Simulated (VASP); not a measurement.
# MgCO2 in VASP: a series of runs

One slab, MgCO2, is run at these levels: PBE+D3(BJ); tasks: single point.

Everything below comes from runs of VASP 6.6.1. Logs are shortened: lines on timing, memory, paths and dates and some standing lists are left out, and cuts for length are marked.

**1. The cell of the first run**

The cell holds a slab with vacuum, 4 atoms: a = 3.295 Å, b = 3.295 Å, c = 19.150 Å, α = 90.00°, β = 90.00°, γ = 120.00°.

The cell was built by a generator and needn't be a form met in nature.

**2. Single point, PBE+D3(BJ) (CO held 4.00 Å above the top plane over (4/6, 2/6) of the surface cell)**

Contents of INCAR:

```
SYSTEM = MgCO2
ALGO = Fast ; DIPOL = 0.5 0.5 0.328
EDIFF = 1E-7 ; ENCUT = 520
GGA = PE ; IDIPOL = 3
ISIF = 2 ; ISMEAR = 0
IVDW = 12 ; LASPH = .True.
LCHARG = .True. ; LDIPOL = .True.
LELF = .True. ; LREAL = .False.
LVACPOTAV = .True. ; LVHAR = .True.
LWAVE = .False. ; NBANDS = 17
NELM = 100 ; PREC = Accurate
SIGMA = 0.05
```

Contents of KPOINTS:

```
k-points
0
Gamma
  9 9 1
  0 0 0
```

Contents of POSCAR:

```
MgCO2
1.0
    3.2945171172      0.0000000000      0.0000000000
   -1.6472585586      2.8531355167      0.0000000000
    0.0000000000      0.0000000000     19.1500000000
Mg O C
1 2 1
Direct
    0.3333333333      0.6666666667      0.2088772846
    0.6666666667      0.3333333333      0.2088772846
    1.0000000000      1.0000000000      0.4177545692
    1.0000000000      1.0000000000      0.4778067885
```

Potentials or basis: VASP PAW PBE potentials, release 64 (Mg, O, C).

Started as:

```console
> cat potpaw_PBE.64/Mg/POTCAR potpaw_PBE.64/O/POTCAR potpaw_PBE.64/C/POTCAR > POTCAR
> mpirun -np 1 vasp_std > vasp.out
```

OUTCAR:

```text
SYSTEM = MgCO2
   EDIFF = 1E-7
   ENCUT = 520
   GGA = PE
   ISIF = 2
   ISMEAR = 0
   IVDW = 12
   LASPH = .True.
   LREAL = .False.
   NELM = 100
   PREC = Accurate
 IVDW          = 12

 ion  position               nearest neighbor table
   1  0.333  0.667  0.209-   2 1.90   2 1.90   2 1.90
   2  0.667  0.333  0.209-   1 1.90   1 1.90   1 1.90
   3  0.000  0.000  0.418-   4 1.15
   4  0.000  0.000  0.478-   3 1.15

  LATTYP: Found a hexagonal cell.
 ALAT       =     3.2945171172
 C/A-ratio  =     5.8126879657

  Lattice vectors:

 A1 = (   3.2945171172,   0.0000000000,   0.0000000000)
 A2 = (  -1.6472585586,   2.8531355167,   0.0000000000)
 A3 = (   0.0000000000,   0.0000000000,  19.1500000000)

Analysis of symmetry for initial positions (statically):
=====================================================================
 Subroutine PRICEL returns:
 Original cell was already a primitive cell.

 Routine SETGRP: Setting up the symmetry group for a
 hexagonal supercell.

 Subroutine GETGRP returns: Found  6 space group operations
 (whereof  6 operations were pure point group operations)
 out of a pool of 24 trial point group operations.

The static configuration has the point symmetry C_3v.

Analysis of symmetry for dynamics (positions and initial velocities):
=====================================================================
 Subroutine PRICEL returns:
 Original cell was already a primitive cell.

 Routine SETGRP: Setting up the symmetry group for a
 hexagonal supercell.

 Subroutine GETGRP returns: Found  6 space group operations
 (whereof  6 operations were pure point group operations)
 out of a pool of 24 trial point group operations.

The dynamic configuration has the point symmetry C_3v.

 Subroutine INISYM returns: Found  6 space group operations
 (whereof  6 operations are pure point group operations),
 and found     1 'primitive' translations

----------------------------------------------------------------------------------------

                                     Primitive cell

  volume of cell :     180.0043

  direct lattice vectors                    reciprocal lattice vectors
     3.294517117  0.000000000  0.000000000     0.303534620  0.175245794  0.000000000
    -1.647258559  2.853135517  0.000000000     0.000000000  0.350491589  0.000000000
     0.000000000  0.000000000 19.150000000     0.000000000  0.000000000  0.052219321

  length of vectors
     3.294517117  3.294517117 19.150000000     0.350491589  0.350491589  0.052219321

  position of ions in fractional coordinates (direct lattice)
     0.333333333  0.666666667  0.208877285
     0.666666667  0.333333333  0.208877285
     0.000000000  0.000000000  0.417754569
     0.000000000  0.000000000  0.477806788

  ion indices of the primitive-cell ions
   primitive index   ion index
                 1           1
                 2           2
                 3           3
                 4           4

----------------------------------------------------------------------------------------

 KPOINTS: k-points

Automatic generation of k-mesh.
 Grid dimensions read from file:
 generate k-points for:    9    9    1

 Generating k-lattice:

  Cartesian coordinates                     Fractional coordinates (reciprocal lattice)
     0.033726069  0.019471755  0.000000000     0.111111111  0.000000000  0.000000000
     0.000000000  0.038943510  0.000000000     0.000000000  0.111111111  0.000000000
     0.000000000  0.000000000  0.052219321     0.000000000  0.000000000  1.000000000

  Length of vectors
     0.038943510  0.038943510  0.052219321

  Shift w.r.t. Gamma in fractional coordinates (k-lattice)
     0.000000000  0.000000000  0.000000000

 Subroutine IBZKPT returns following result:
 ===========================================

 Found     12 irreducible k-points:

 Following reciprocal coordinates:
            Coordinates               Weight
  0.000000  0.000000  0.000000      1.000000
  0.111111 -0.000000  0.000000      6.000000
  0.222222 -0.000000  0.000000      6.000000
  0.333333  0.000000  0.000000      6.000000
  0.444444 -0.000000  0.000000      6.000000
  0.111111  0.111111  0.000000      6.000000
  0.222222  0.111111  0.000000     12.000000
  0.333333  0.111111  0.000000     12.000000
  0.444444  0.111111  0.000000      6.000000
  0.222222  0.222222  0.000000      6.000000
  0.333333  0.222222  0.000000     12.000000
  0.333333  0.333333  0.000000      2.000000
   k-points           NKPTS =     12   k-points in BZ     NKDIM =     12   number of bands    NBANDS=     17
   number of dos      NEDOS =    301   number of ions     NIONS =      4
   total plane-waves  NPLWV = 112896
   dimension x,y,z NGX =    28 NGY =   28 NGZ =  144
   dimension x,y,z NGXF=    56 NGYF=   56 NGZF=  288
   ions per type =               1   2   1
   NGX,Y,Z   is equivalent  to a cutoff of  14.13, 14.13, 12.50 a.u.
   NGXF,Y,Z  is equivalent  to a cutoff of  28.26, 28.26, 25.00 a.u.
 SYSTEM =  MgCO2
   PREC   = accura    normal or accurate (medium, high low for compatibility)
   ISTART =      0    job   : 0-new  1-cont  2-samecut
   ICHARG =      2    charge: 1-file 2-atom 10-const
   ISPIN  =      1    spin polarized calculation?
   LNONCOLLINEAR =      F non collinear calculations
   LSORBIT =      F    spin-orbit coupling
   LASPH  =      T    aspherical Exc in radial PAW
   ENCUT  =  520.0 eV  38.22 Ry    6.18 a.u.   6.13  6.13 35.61*2*pi/ulx,y,z
   NELM   =    100;   NELMIN=  2; NELMDL= -5     # of ELM steps
   EDIFF  = 0.1E-06   stopping-criterion for ELM
   LREAL  =      F    real-space projection
   EDIFFG = 0.1E-05   stopping-criterion for IOM
   NSW    =      0    number of steps for IOM
   IBRION =     -1    ionic relax: 0-MD 1-quasi-New 2-CG
   NFREE  =      0    steps in history (QN), initial steepest desc. (CG)
   ISIF   =      2    stress and relaxation
   ISYM   =      2    0-nonsym 1-usesym 2-fastsym
   POTIM  = 0.5000    time-step for ionic-motion
   TEBEG  =    0.0;   TEEND  =   0.0 temperature during run
   PSTRESS=    0.0 pullay stress
   NELECT =      18.0000    total number of electrons
   NUPDOWN=      -1.0000    fix difference up-down
   EMIN   =  10.00;   EMAX   =-10.00  energy-range for DOS
   EFERMI =   0.00;   METHOD = LEGACY
   ISMEAR =     0;   SIGMA  =   0.05  broadening in eV -4-tet -1-fermi 0-gaus
   EFERMI_NEDOS =   21; number of points for ismear=-14 and -15
   IALGO  =     68    algorithm
   IMIX   =      4    mixing-type and parameters
     AMIX     =   0.40;   BMIX     =  1.00
     AMIX_MAG =   1.60;   BMIX_MAG =  1.00
  volume/ion in A,a.u.               =      45.00       303.68
  Fermi-wavevector in a.u.,A,eV,Ry     =   0.759868  1.435942  7.855990  0.577399
  Thomas-Fermi vector in A             =   1.858758
   LORBIT       =      0    0 simple, 1 ext, 2 COOP (PROOUT), +10 PAW based schemes
   GGA     = PE    functional components
   LHFCALC =     F    Hartree Fock is set to
   AEXX    =    0.0000 exact exchange contribution
   IVDW    =    12    specifies the selected vdW correction
   LEPSILON=     F    determine dielectric tensor
   LRPA    =     F    only Hartree local field effects (RPA)
 non-spin polarized calculation
 RMM-DIIS sequential band-by-band and
 Gauss-broadening in eV      SIGMA  =   0.05
  energy-cutoff  :      520.00
  volume of cell :      180.00
 maximum number of plane-waves:      4914
 NGX is ok and might be reduce to    28
   NGX = 13   NGY = 13   NGZ = 71

 dipolmoment           0.000000      0.000000     -0.007171 electrons x Angstroem

 number of electron      18.0000002 magnetization

 dipolmoment           0.000000      0.000000      0.021963 electrons x Angstroem

 Free energy of the ion-electron system (eV)
  ---------------------------------------------------
  ext. energy  EPLUGINS =         0.00000000
  ---------------------------------------------------
  free energy    TOTEN  =       -25.69106182 eV

  energy without entropy =      -25.69106182  energy(sigma->0) =      -25.69106182

 E-fermi :  -3.6234     XC(G=0):  -3.5402

 val. band max:       -3.8338348454   @ k =   0.3333   0.3333   0.0000
 cond. band min:      -1.9963545539   @ k =   0.4444  -0.0000   0.0000
 fundamental gap:      1.8374802915
 Fermi energy:        -3.6233952359

 k-point     1 :       0.0000    0.0000    0.0000
  band No.  band energies     occupation
      1     -27.9856      2.00000
      2     -19.1803      2.00000
      3     -12.9950      2.00000
      4      -9.8580      2.00000
      5      -9.8580      2.00000
      6      -8.6099      2.00000
[... 9 lines left out ...]
     16       3.3951      0.00000
     17       3.8771      0.00000

 k-point     2 :       0.1111   -0.0000    0.0000
  band No.  band energies     occupation
      1     -27.9696      2.00000
      2     -19.1342      2.00000
      3     -12.9579      2.00000
      4     -10.0641      2.00000
      5      -9.8881      2.00000
      6      -8.4358      2.00000
[... 9 lines left out ...]
     16       3.6624      0.00000
     17       4.0865      0.00000

 k-point     3 :       0.2222   -0.0000    0.0000
  band No.  band energies     occupation
      1     -27.9287      2.00000
      2     -19.0150      2.00000
      3     -12.8625      2.00000
      4     -10.4718      2.00000
      5      -9.9634      2.00000
      6      -8.0851      2.00000
[... 152 lines left out ...]
 k-point    11 :       0.3333    0.2222    0.0000
  band No.  band energies     occupation
      1     -27.8370      2.00000
      2     -18.7419      2.00000
      3     -12.6468      2.00000
      4     -10.9075      2.00000
      5     -10.4316      2.00000
      6      -7.3512      2.00000
[... 9 lines left out ...]
     16       6.0960      0.00000
     17       6.4475      0.00000

 k-point    12 :       0.3333    0.3333    0.0000
  band No.  band energies     occupation
      1     -27.8288      2.00000
      2     -18.7175      2.00000
      3     -12.6276      2.00000
      4     -10.7138      2.00000
      5     -10.7132      2.00000
      6      -7.2761      2.00000
[... 9 lines left out ...]
     16       6.0235      0.00000
     17       6.9411      0.00000

------------------------ aborting loop because EDIFF is reached ----------------------------------------

 Edisp (eV)   -0.30099

 E8    (eV) :    -0.1063

  FORCE on cell =-STRESS in cart. coord.  units (eV):
  Direction    XX          YY          ZZ          XY          YZ          ZX
  --------------------------------------------------------------------------------------
  -------------------------------------------------------------------------------------
  Total       0.26602     0.26602    -1.05980     0.00000     0.00000     0.00000
  in kB       2.36782     2.36782    -9.43301     0.00000     0.00000     0.00000
  external pressure =       -1.57 kB  Pullay stress =        0.00 kB

 VOLUME and BASIS-vectors are now :
 -----------------------------------------------------------------------------
  energy-cutoff  :      520.00
  volume of cell :      180.00
      direct lattice vectors                 reciprocal lattice vectors
     3.294517117  0.000000000  0.000000000     0.303534620  0.175245794  0.000000000
    -1.647258559  2.853135517  0.000000000     0.000000000  0.350491589  0.000000000
     0.000000000  0.000000000 19.150000000     0.000000000  0.000000000  0.052219321

 POSITION                                       TOTAL-FORCE (eV/Angst)
 -----------------------------------------------------------------------------------
     -0.00000      1.90209      4.00000         0.000000      0.000000      0.026565
      1.64726      0.95105      4.00000        -0.000000      0.000000      0.006771
      0.00000      0.00000      8.00000        -0.000000      0.000000      0.707740
      0.00000      0.00000      9.15000        -0.000000      0.000000     -0.741077
 -----------------------------------------------------------------------------------
    total drift:                               -0.000001      0.000001      0.001362

  FREE ENERGIE OF THE ION-ELECTRON SYSTEM (eV)
  ---------------------------------------------------
  free  energy   TOTEN  =       -25.9920505243 eV

  energy  without entropy=      -25.9920505243  energy(sigma->0) =      -25.99205052

 vacuum level on the upper side and lower side of the slab         2.134         1.711
```

Wall time 1.9 min (1 thread of Intel Xeon Platinum 8259CL at 2.50GHz (Skylake/Cascade Lake), shared host); peak memory 0.34 GiB.

Results:

| Property | Result |
| --- | --- |
| Free energy | -25.9921 eV |
| Largest force | 0.741 eV/Å |
| Band gap on the k mesh | 1.84 eV, indirect (least direct gap 1.93 eV) |
| Dispersion energy per atom | -0.075 eV |
| Ionisation potential of the upper face | 5.97 eV |

Forces on the atoms (eV/Å):
```
Mg   0.000  0.000  0.027
O    0.000  0.000  0.007
O    0.000  0.000  0.708
C    0.000  0.000 -0.741
```

Levels at points of the mesh, in eV from the valence-band top:
```tsv
k point	band 7	band 8	band 9	band 10	band 11	band 12
(0.00, 0.00, 0.00)	-0.95	-0.33	-0.33	3.44	4.15	4.15
```

Caveat: the standard files for N, O and F lose accuracy on very short bonds.

**3. Single point, PBE+D3(BJ) (CO held 4.00 Å above the top plane over (1/6, 2/6) of the surface cell)**

Contents of INCAR:

```
SYSTEM = MgCO2
PREC = Accurate ; ENCUT = 520
EDIFF = 1E-7 ; ISMEAR = 0
SIGMA = 0.05 ; LREAL = .False.
LASPH = .True. ; NELM = 100
ALGO = Normal ; ISIF = 2
LWAVE = .False. ; LCHARG = .False.
LDIPOL = .True. ; IDIPOL = 3
DIPOL = 0.5 0.5 0.328 ; GGA = PE
IVDW = 12 ; NBANDS = 17
```

Contents of KPOINTS:

```
regular mesh
0
Gamma
  9 9 1
  0 0 0
```

POSCAR, as its differences from that of step 2:

```diff
@@ -10,3 +10,3 @@
     0.6666666667      0.3333333333      0.2088772846
-    1.0000000000      1.0000000000      0.4177545692
-    1.0000000000      1.0000000000      0.4778067885
+    0.5000000000      1.0000000000      0.4177545692
+    0.5000000000      1.0000000000      0.4778067885
```

Potentials or basis: VASP PAW PBE potentials, release 64 (Mg, O, C).

Started as:

```console
> cat potpaw_PBE.64/Mg/POTCAR potpaw_PBE.64/O/POTCAR potpaw_PBE.64/C/POTCAR > POTCAR
> mpirun -np 1 vasp_std > vasp.out
```

Wall time 2.3 min (1 thread of Intel Xeon Platinum 8259CL at 2.50GHz (Skylake/Cascade Lake), shared host); peak memory 0.36 GiB.

It converged, with:

```
Free energy                : -25.9918 eV
Largest force              : 0.742 eV/Å
Band gap on the k mesh     : 1.82 eV, indirect (least direct gap 1.91 eV)
Dispersion energy per atom : -0.075 eV
```

Forces on the atoms (eV/Å):
```
Mg   0.000  0.002  0.025
O    0.000  0.003  0.007
O    0.000 -0.006  0.711
C    0.000  0.002 -0.742
```

Levels at points of the mesh, in eV from the valence-band top:
| k point | band 7 | band 8 | band 9 | band 10 | band 11 | band 12 |
| --- | --- | --- | --- | --- | --- | --- |
| (0.00, 0.00, 0.00) | -0.95 | -0.33 | -0.33 | 3.44 | 4.13 | 4.13 |

Caveat: the standard files for N, O and F lose accuracy on very short bonds.
